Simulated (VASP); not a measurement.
# LaS (Pm-3m) in VASP: a series of runs

The runs below take LaS through single point, relaxation of cell and atoms, with PBEsol+D3(BJ).

Program: VASP 6.6.1. These are calculated values, not measurements. Logs are shortened: lines on timing, memory, paths and dates and some standing lists are left out, and cuts for length are marked.

### 1 The cell of the first run

Symmetry: Pm-3m, No. 221, cubic system. Conventional cell: a = 3.243 Å, b = 3.243 Å, c = 3.243 Å, α = 90.00°, β = 90.00°, γ = 90.00°. Within 3.7 Å of La (site symmetry m-3m) lie 8 S at 2.81 Å and 6 La at 3.24 Å. S (site symmetry m-3m) has 8 La at 2.81 Å and 6 S at 3.24 Å within 3.7 Å.

### 2 Single point, PBEsol+D3(BJ)

INCAR reads:

```
PREC = Accurate
ENCUT = 520
EDIFF = 1E-6
ISMEAR = 0
SIGMA = 0.1
LREAL = F
LASPH = T
NELM = 100
ALGO = Normal
ISIF = 2
LWAVE = F
LCHARG = F
GGA = PS
IVDW = 12
NBANDS = 16
```

KPOINTS reads:

```
regular mesh
0
Gamma
  12 12 12
```

POSCAR reads:

```
LaS
1.0
    3.2425460818      0.0000000000      0.0000000000
    0.0000000000      3.2425460818      0.0000000000
    0.0000000000      0.0000000000      3.2425460818
La S
1 1
Direct
    0.0000000000      0.0000000000      0.0000000000
    0.5000000000      0.5000000000      0.5000000000
```

Potentials or basis: VASP PAW PBE potentials, release 64 (La, S).

Started as:

```console
> cat potpaw_PBE.64/La/POTCAR potpaw_PBE.64/S/POTCAR > POTCAR
> mpirun -np 1 vasp_std > vasp.out
```

OUTCAR:

```text
PREC = Accurate
   ENCUT = 520
   EDIFF = 1E-6
   ISMEAR = 0
   LREAL = F
   LASPH = T
   NELM = 100
   ISIF = 2
   GGA = PS
   IVDW = 12
 IVDW          = 12

 ion  position               nearest neighbor table
   1  0.000  0.000  0.000-   2 2.81   2 2.81   2 2.81   2 2.81   2 2.81   2 2.81   2 2.81   2 2.81

   2  0.500  0.500  0.500-   1 2.81   1 2.81   1 2.81   1 2.81   1 2.81   1 2.81   1 2.81   1 2.81

  LATTYP: Found a simple cubic cell.
 ALAT       =     3.2425460818

  Lattice vectors:

 A1 = (   3.2425460818,   0.0000000000,   0.0000000000)
 A2 = (   0.0000000000,   3.2425460818,   0.0000000000)
 A3 = (   0.0000000000,   0.0000000000,   3.2425460818)

Analysis of symmetry for initial positions (statically):
=====================================================================
 Subroutine PRICEL returns:
 Original cell was already a primitive cell.

 Routine SETGRP: Setting up the symmetry group for a
 simple cubic supercell.

 Subroutine GETGRP returns: Found 48 space group operations
 (whereof 48 operations were pure point group operations)
 out of a pool of 48 trial point group operations.

The static configuration has the point symmetry O_h .

Analysis of symmetry for dynamics (positions and initial velocities):
=====================================================================
 Subroutine PRICEL returns:
 Original cell was already a primitive cell.

 Routine SETGRP: Setting up the symmetry group for a
 simple cubic supercell.

 Subroutine GETGRP returns: Found 48 space group operations
 (whereof 48 operations were pure point group operations)
 out of a pool of 48 trial point group operations.

The dynamic configuration has the point symmetry O_h .

 Subroutine INISYM returns: Found 48 space group operations
 (whereof 48 operations are pure point group operations),
 and found     1 'primitive' translations

----------------------------------------------------------------------------------------

                                     Primitive cell

  volume of cell :      34.0925

  direct lattice vectors                    reciprocal lattice vectors
     3.242546082  0.000000000  0.000000000     0.308399626  0.000000000  0.000000000
     0.000000000  3.242546082  0.000000000     0.000000000  0.308399626  0.000000000
     0.000000000  0.000000000  3.242546082     0.000000000  0.000000000  0.308399626

  length of vectors
     3.242546082  3.242546082  3.242546082     0.308399626  0.308399626  0.308399626

  position of ions in fractional coordinates (direct lattice)
     0.000000000  0.000000000  0.000000000
     0.500000000  0.500000000  0.500000000

  ion indices of the primitive-cell ions
   primitive index   ion index
                 1           1
                 2           2

----------------------------------------------------------------------------------------

 KPOINTS: regular mesh

Automatic generation of k-mesh.
 Grid dimensions read from file:
 generate k-points for:   12   12   12

 Generating k-lattice:

  Cartesian coordinates                     Fractional coordinates (reciprocal lattice)
     0.025699969  0.000000000  0.000000000     0.083333333  0.000000000  0.000000000
     0.000000000  0.025699969  0.000000000     0.000000000  0.083333333  0.000000000
     0.000000000  0.000000000  0.025699969     0.000000000  0.000000000  0.083333333

  Length of vectors
     0.025699969  0.025699969  0.025699969

  Shift w.r.t. Gamma in fractional coordinates (k-lattice)
     0.000000000  0.000000000  0.000000000

 Subroutine IBZKPT returns following result:
 ===========================================

 Found     84 irreducible k-points:

 Following reciprocal coordinates:
            Coordinates               Weight
  0.000000  0.000000  0.000000      1.000000
  0.083333  0.000000  0.000000      6.000000
  0.166667  0.000000  0.000000      6.000000
  0.250000  0.000000  0.000000      6.000000
  0.333333  0.000000  0.000000      6.000000
  0.416667  0.000000  0.000000      6.000000
[... 16 lines left out ...]
  0.333333  0.333333  0.000000     12.000000
  0.416667  0.333333  0.000000     24.000000
 [... further k-points ...]
   k-points           NKPTS =     84   k-points in BZ     NKDIM =     84   number of bands    NBANDS=     16
   number of dos      NEDOS =    301   number of ions     NIONS =      2
   total plane-waves  NPLWV =  13824
   dimension x,y,z NGX =    24 NGY =   24 NGZ =   24
   dimension x,y,z NGXF=    48 NGYF=   48 NGZF=   48
   ions per type =               1   1
   NGX,Y,Z   is equivalent  to a cutoff of  12.30, 12.30, 12.30 a.u.
   NGXF,Y,Z  is equivalent  to a cutoff of  24.61, 24.61, 24.61 a.u.
 SYSTEM =  unknown system
   PREC   = accura    normal or accurate (medium, high low for compatibility)
   ISTART =      0    job   : 0-new  1-cont  2-samecut
   ICHARG =      2    charge: 1-file 2-atom 10-const
   ISPIN  =      1    spin polarized calculation?
   LNONCOLLINEAR =      F non collinear calculations
   LSORBIT =      F    spin-orbit coupling
   LASPH  =      T    aspherical Exc in radial PAW
   ENCUT  =  520.0 eV  38.22 Ry    6.18 a.u.   6.03  6.03  6.03*2*pi/ulx,y,z
   NELM   =    100;   NELMIN=  2; NELMDL= -5     # of ELM steps
   EDIFF  = 0.1E-05   stopping-criterion for ELM
   LREAL  =      F    real-space projection
   EDIFFG = 0.1E-04   stopping-criterion for IOM
   NSW    =      0    number of steps for IOM
   IBRION =     -1    ionic relax: 0-MD 1-quasi-New 2-CG
   NFREE  =      0    steps in history (QN), initial steepest desc. (CG)
   ISIF   =      2    stress and relaxation
   ISYM   =      2    0-nonsym 1-usesym 2-fastsym
   POTIM  = 0.5000    time-step for ionic-motion
   TEBEG  =    0.0;   TEEND  =   0.0 temperature during run
   PSTRESS=    0.0 pullay stress
   NELECT =      17.0000    total number of electrons
   NUPDOWN=      -1.0000    fix difference up-down
   EMIN   =  10.00;   EMAX   =-10.00  energy-range for DOS
   EFERMI =   0.00;   METHOD = LEGACY
   ISMEAR =     0;   SIGMA  =   0.10  broadening in eV -4-tet -1-fermi 0-gaus
   EFERMI_NEDOS =   21; number of points for ismear=-14 and -15
   IALGO  =     38    algorithm
   IMIX   =      4    mixing-type and parameters
     AMIX     =   0.40;   BMIX     =  1.00
     AMIX_MAG =   1.60;   BMIX_MAG =  1.00
  volume/ion in A,a.u.               =      17.05       115.03
  Fermi-wavevector in a.u.,A,eV,Ry     =   1.298190  2.453224 22.929867  1.685298
  Thomas-Fermi vector in A             =   2.429534
   LORBIT       =      0    0 simple, 1 ext, 2 COOP (PROOUT), +10 PAW based schemes
   GGA     = PS    functional components
   LHFCALC =     F    Hartree Fock is set to
   AEXX    =    0.0000 exact exchange contribution
   IVDW    =    12    specifies the selected vdW correction
   LEPSILON=     F    determine dielectric tensor
   LRPA    =     F    only Hartree local field effects (RPA)
 non-spin polarized calculation
 Gauss-broadening in eV      SIGMA  =   0.10
  energy-cutoff  :      520.00
  volume of cell :       34.09
 maximum number of plane-waves:       938
   NGX = 13   NGY = 13   NGZ = 13

 number of electron      16.9999996 magnetization

 Free energy of the ion-electron system (eV)
  ---------------------------------------------------
  ext. energy  EPLUGINS =         0.00000000
  ---------------------------------------------------
  free energy    TOTEN  =       -12.77564229 eV

  energy without entropy =      -12.77155312  energy(sigma->0) =      -12.77359771

 E-fermi :  13.7050     XC(G=0): -12.1762

 val. band max:       13.6655276876   @ k =   0.5000   0.3333   0.0000
 cond. band min:      13.7077302297   @ k =   0.4167   0.3333   0.0000
 fundamental gap:      0.0422025420
 Fermi energy:        13.7049902952

 k-point     1 :       0.0000    0.0000    0.0000
  band No.  band energies     occupation
      1     -19.2366      2.00000
      2      -2.0008      2.00000
      3      -2.0008      2.00000
      4      -2.0008      2.00000
      5      -1.1553      2.00000
      6      10.9102      2.00000
[... 8 lines left out ...]
     15      17.3713      0.00000
     16      17.3713      0.00000

 k-point     2 :       0.0833    0.0000    0.0000
  band No.  band energies     occupation
      1     -19.2116      2.00000
      2      -2.6163      2.00000
      3      -1.9733      2.00000
      4      -1.9733      2.00000
      5      -0.6209      2.00000
      6      10.5979      2.00000
[... 8 lines left out ...]
     15      17.2695      0.00000
     16      17.2695      0.00000

 k-point     3 :       0.1667    0.0000    0.0000
  band No.  band energies     occupation
      1     -19.1420      2.00000
      2      -3.5311      2.00000
      3      -1.8970      2.00000
      4      -1.8970      2.00000
      5       0.0996      2.00000
      6       9.7770      2.00000
[... 8 lines left out ...]
     15      17.1160      0.00000
     16      17.1160      0.00000

 k-point     4 :       0.2500    0.0000    0.0000
  band No.  band energies     occupation
      1     -19.0440      2.00000
      2      -4.3960      2.00000
      3      -1.7892      2.00000
      4      -1.7892      2.00000
      5       0.7671      2.00000
      6       8.7572      2.00000
[... 8 lines left out ...]
     15      17.0318      0.00000
     16      17.0318      0.00000
[... 324 lines left out ...]
 k-point    22 :       0.5000    0.2500    0.0000
  band No.  band energies     occupation
      1     -18.6661      2.00000
      2      -5.1374      2.00000
      3      -3.0813      2.00000
      4      -1.4023      2.00000
      5       0.7598      2.00000
      6       8.2399      2.00000
[... 8 lines left out ...]
     15      16.8205      0.00000
     16      17.0331      0.00000

 k-point    23 :       0.3333    0.3333    0.0000
  band No.  band energies     occupation
      1     -18.6729      2.00000
      2      -4.4852      2.00000
      3      -3.7979      2.00000
      4      -1.4136      2.00000
      5       0.6154      2.00000
      6       8.2829      2.00000
[... 8 lines left out ...]
     15      16.4618      0.00000
     16      17.1714      0.00000

 k-point    24 :       0.4167    0.3333    0.0000
  band No.  band energies     occupation
      1     -18.6030      2.00000
      2      -4.6499      2.00000
      3      -3.7826      2.00000
      4      -1.3457      2.00000
      5       0.2246      2.00000
      6       8.6455      2.00000
[... 8 lines left out ...]
     15      16.6195      0.00000
     16      17.0721      0.00000

 [... further k-points ...]

------------------------ aborting loop because EDIFF is reached ----------------------------------------

 Edisp (eV)   -1.28179

 E8    (eV) :    -0.9195

  FORCE on cell =-STRESS in cart. coord.  units (eV):
  Direction    XX          YY          ZZ          XY          YZ          ZX
  --------------------------------------------------------------------------------------
  -------------------------------------------------------------------------------------
  Total       6.37443     6.37443     6.37443     0.00000     0.00000     0.00000
  in kB     299.56658   299.56658   299.56658     0.00000     0.00000     0.00000
  external pressure =      299.57 kB  Pullay stress =        0.00 kB

 VOLUME and BASIS-vectors are now :
 -----------------------------------------------------------------------------
  energy-cutoff  :      520.00
  volume of cell :       34.09
      direct lattice vectors                 reciprocal lattice vectors
     3.242546082  0.000000000  0.000000000     0.308399626  0.000000000  0.000000000
     0.000000000  3.242546082  0.000000000     0.000000000  0.308399626  0.000000000
     0.000000000  0.000000000  3.242546082     0.000000000  0.000000000  0.308399626

 POSITION                                       TOTAL-FORCE (eV/Angst)
 -----------------------------------------------------------------------------------
      0.00000      0.00000      0.00000         0.000000      0.000000      0.000000
      1.62127      1.62127      1.62127         0.000000      0.000000      0.000000
 -----------------------------------------------------------------------------------
    total drift:                               -0.000000      0.000000     -0.000000

  FREE ENERGIE OF THE ION-ELECTRON SYSTEM (eV)
  ---------------------------------------------------
  free  energy   TOTEN  =       -14.0574278680 eV

  energy  without entropy=      -14.0533387038  energy(sigma->0) =      -14.05538329
```

It took 19 s on 1 thread of Intel Xeon Platinum 8488C (Sapphire Rapids), shared host; peak memory 0.19 GiB.

Results:

- Free energy: -14.0574 eV
- Pressure: 30.0 GPa
- Band gap on the k mesh: zero (an odd number of electrons rules out a gap without spin polarisation)
- Dispersion energy per atom: -0.641 eV

Caveat: the cell stands under pressure; the PAW data sets were made with another functional, which shifts forces and pressure a little; spin-orbit coupling is left out, which moves the levels of the heavy elements.

[end of part 1 of 2]

The gap in the log of VASP goes by the Fermi energy; the results here count the filled bands.